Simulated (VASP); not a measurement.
Calculation: r2SCAN meta-GGA, VASP's PBE PAW potentials (set 64) (plane waves; VASP).

A VASP calculation is set up with these files.

KPOINTS:
```
Automatic mesh
0
Gamma
6 6 4
0 0 0
```

### POSCAR
```
TeO2
1
    4.7739396915     0.0000000000     0.0000000000
    0.0000000000     4.8937127350     0.0000000000
    0.0000000000     0.0000000000     7.6597052810
Te O
4 8
Direct
  0.7221037906   0.5280154548   0.3762032162
  0.7778962094   0.4719845452   0.8762032162
  0.2221037906   0.9719845452   0.6237967838
  0.2778962094   0.0280154548   0.1237967838
  0.5208994401   0.1327658322   0.9417399216
  0.9791005599   0.8672341678   0.4417399216
  0.0208994401   0.3672341678   0.0582600784
  0.4791005599   0.6327658322   0.5582600784
  0.3971550768   0.2491849109   0.3111041549
  0.1028449232   0.7508150891   0.8111041549
  0.8971550768   0.2508150891   0.6888958451
  0.6028449232   0.7491849109   0.1888958451
```

### INCAR
```
# general
SYSTEM =TeO2
PREC   =Accurate
ENCUT  =520
LREAL  =.FALSE.
LASPH  =.TRUE.   # aspherical one-centre terms
NBANDS =129

# electronic loop
EDIFF  =1E-7   # SCF stop (eV)
NELM   =100   # most electronic steps
ALGO   =Normal
LMAXMIX=4   # l cut-off of mixed one-centre charges
LMIXTAU=.TRUE.

# smearing
ISMEAR =0   # Gaussian
SIGMA  =0.01   # width (eV)

# functional
METAGGA=R2SCAN

# output
LWAVE  =.FALSE.
LCHARG =.FALSE.
NEDOS  =1001   # DOS grid

# other
LOPTICS=.TRUE.
LPEAD  =.TRUE.
CSHIFT =0.1
```

POTCAR, in this order: Te O (PBE.64 set). Program: vasp_std.

What VASP printed:

**OSZICAR**
```
       N       E                     dE             d eps       ncg     rms          rms(c)
DAV:   1     0.251153600442E+03    0.25115E+03   -0.30381E+04 12384   0.522E+02
DAV:   2    -0.178295109764E+03   -0.42945E+03   -0.40566E+03 14817   0.159E+02
DAV:   3    -0.199182653999E+03   -0.20888E+02   -0.20559E+02 14776   0.299E+01
DAV:   4    -0.199358256261E+03   -0.17560E+00   -0.17555E+00 14576   0.289E+00
DAV:   5    -0.199360676073E+03   -0.24198E-02   -0.24198E-02 14496   0.326E-01    0.463E+01
DAV:   6    -0.173079986407E+03    0.26281E+02   -0.80764E+00 13362   0.114E+01    0.229E+01
DAV:   7    -0.161722306545E+03    0.11358E+02   -0.52724E+00 14296   0.489E+00    0.165E+01
DAV:   8    -0.166354366542E+03   -0.46321E+01   -0.15141E+00 12936   0.357E+00    0.110E+01
DAV:   9    -0.159134233739E+03    0.72201E+01   -0.20486E+00 12996   0.388E+00    0.104E+01
DAV:  10    -0.162527844179E+03   -0.33936E+01   -0.18535E+00 12601   0.353E+00    0.360E+00
DAV:  11    -0.162558555154E+03   -0.30711E-01   -0.70351E-02 15016   0.587E-01    0.214E+00
DAV:  12    -0.162528157634E+03    0.30398E-01   -0.51471E-02 12928   0.696E-01    0.951E-01
DAV:  13    -0.162567262959E+03   -0.39105E-01   -0.46484E-03 13464   0.168E-01    0.449E-01
DAV:  14    -0.162606821581E+03   -0.39559E-01   -0.30398E-03 13064   0.164E-01    0.444E-01
DAV:  15    -0.162628076548E+03   -0.21255E-01   -0.43414E-03 13383   0.198E-01    0.406E-01
DAV:  16    -0.162629459961E+03   -0.13834E-02   -0.92100E-04 13740   0.959E-02    0.242E-01
DAV:  17    -0.162629355723E+03    0.10424E-03   -0.18110E-04 13840   0.390E-02    0.145E-01
DAV:  18    -0.162629595890E+03   -0.24017E-03   -0.41678E-05 13488   0.174E-02    0.877E-02
DAV:  19    -0.162630106337E+03   -0.51045E-03   -0.15801E-04 12924   0.391E-02    0.540E-02
DAV:  20    -0.162630107358E+03   -0.10204E-05   -0.14615E-05 13118   0.108E-02    0.419E-02
DAV:  21    -0.162630132471E+03   -0.25113E-04   -0.42188E-06 13611   0.696E-03    0.265E-02
DAV:  22    -0.162630133416E+03   -0.94523E-06   -0.10395E-06 13864   0.290E-03    0.110E-02
DAV:  23    -0.162630135402E+03   -0.19861E-05   -0.52716E-07 13162   0.250E-03    0.289E-03
DAV:  24    -0.162630135715E+03   -0.31329E-06   -0.16439E-07 12832   0.116E-03    0.101E-03
DAV:  25    -0.162630135709E+03    0.62746E-08   -0.10861E-08  9863   0.331E-04
   1 F= -.16263014E+03 E0= -.16263014E+03  d E =-.401297E-11
 imaginary and real dielectric function
```

OUTCAR:
```
------------------------ aborting loop because EDIFF is reached ----------------------------------------
  FORCE on cell =-STRESS in cart. coord.  units (eV):
  Direction    XX          YY          ZZ          XY          YZ          ZX
  --------------------------------------------------------------------------------------
  Total       -0.0059623     -0.0571017      0.0461727      0.0000000      0.0000000      0.0000000
  in kB       -0.0533820     -0.5112488      0.4133977      0.0000000      0.0000000      0.0000000
  external PRESSURE =      -0.0504110 kB  Pullay stress =       0.0000000 kB
  volume of cell :      178.95
      direct lattice vectors                 reciprocal lattice vectors
     4.773939691  0.000000000  0.000000000     0.209470598  0.000000000  0.000000000
     0.000000000  4.893712735  0.000000000     0.000000000  0.204343829  0.000000000
     0.000000000  0.000000000  7.659705281     0.000000000  0.000000000  0.130553326
 POSITION                                       TOTAL-FORCE (eV/Angst)
 -----------------------------------------------------------------------------------
      3.44728      2.58396      2.88161         0.002563     -0.001893     -0.013871
      3.71363      2.30976      6.71146        -0.002563      0.001893     -0.013871
      1.06031      4.75661      4.77810         0.002563      0.001893      0.013871
      1.32666      0.13710      0.94825        -0.002563     -0.001893      0.013871
      2.48674      0.64972      7.21345         0.011694      0.001583     -0.003295
      4.67417      4.24399      3.38360        -0.011694     -0.001583     -0.003295
      0.09977      1.79714      0.44626         0.011694     -0.001583      0.003295
      2.28720      3.09657      4.27611        -0.011694      0.001583      0.003295
      1.89599      1.21944      2.38297        -0.007344      0.013205     -0.005234
      0.49098      3.67427      6.21282         0.007344     -0.013205     -0.005234
      4.28296      1.22742      5.27674        -0.007344     -0.013205      0.005234
      2.87795      3.66630      1.44689         0.007344      0.013205      0.005234
 -----------------------------------------------------------------------------------
    total drift:                               -0.000000      0.000000     -0.000000
  FREE ENERGIE OF THE ION-ELECTRON SYSTEM (eV)
  ---------------------------------------------------
  free  energy   TOTEN  =      -162.6301357091 eV

  energy  without entropy=     -162.6301357091  energy(sigma->0) =     -162.63013571

 plasma frequency squared (from intraband transitions) (eV^2)
  --------------------------------------------------------------------------------------
       0.000       0.000       0.000
       0.000       0.000       0.000
       0.000       0.000       0.000

 plasma frequency squared (from interband transitions, int dw w eps(2)(w)) (eV^2)
  --------------------------------------------------------------------------------------
     390.837       0.000       0.000       0.000       0.000       0.000
       0.000       0.000     391.214       0.000       0.000       0.000
       0.000       0.000       0.000       0.000     405.676       0.000
```
(Selected blocks of OUTCAR.)

The structure comes from a computed database's TeO2 entry (P2_12_12_1); how it stands against other phases isn't given here. It was relaxed first.
